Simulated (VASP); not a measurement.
```
Gd
1.0
    1.81500    -3.14367     0.00000
    1.81500     3.14367     0.00000
    0.00000     0.00000     5.78000
Gd
2
Cartesian
  1.81500   1.04789   1.44500
  1.81500  -1.04789   4.33500
```

The base run (VASP): PBE GGA, plane waves, VASP's PBE PAW potentials (set 64). Numerical set-up: 400 eV cut-off, 10×10×6 Γ-centred mesh, first-order Methfessel-Paxton smearing of 0.10 eV, potentials Gd_3.

The 4f electrons are frozen in the core of the lanthanide potential, so the 4f levels and their magnetism are missing. The runs are not spin-polarised, though real Gd is a ferromagnetic metal at low temperature.

One setting is varied; ΔE counts from the base run. The base run took about 40 core-seconds. The timings are rough (shared machines, no repeats); factors under 2 mean little.

Pressures at a finite cut-off, here 400 eV, hold a Pulay part, which wasn't tested here.

```json
[
 {"setting": "KPOINTS 5×5×3 Monkhorst-Pack mesh", "cost over the base run": "about 1/3", "electronic steps": "12", "ΔE (meV/atom)": "25.3", "pressure (GPa)": "-0.03"},
 {"setting": "KPOINTS 6×6×4 Monkhorst-Pack mesh", "cost over the base run": "within a factor of 2", "electronic steps": "12", "ΔE (meV/atom)": "-0.1", "pressure (GPa)": "-0.40"},
 {"setting": "KPOINTS 9×9×5 Monkhorst-Pack mesh", "cost over the base run": "within a factor of 2", "electronic steps": "12", "ΔE (meV/atom)": "-4.2", "pressure (GPa)": "-0.19"},
 {"setting": "base run", "cost over the base run": "reference", "electronic steps": "12", "ΔE (meV/atom)": "0.0", "pressure (GPa)": "-0.03"},
 {"setting": "KPOINTS 11×11×7 Monkhorst-Pack mesh", "cost over the base run": "within a factor of 2", "electronic steps": "12", "ΔE (meV/atom)": "0.9", "pressure (GPa)": "-0.17"}
]
```

Left out are runs that failed, have no time on record or changed the cell.

The material is elemental Gd in the hcp structure. The cell was not relaxed at this level.
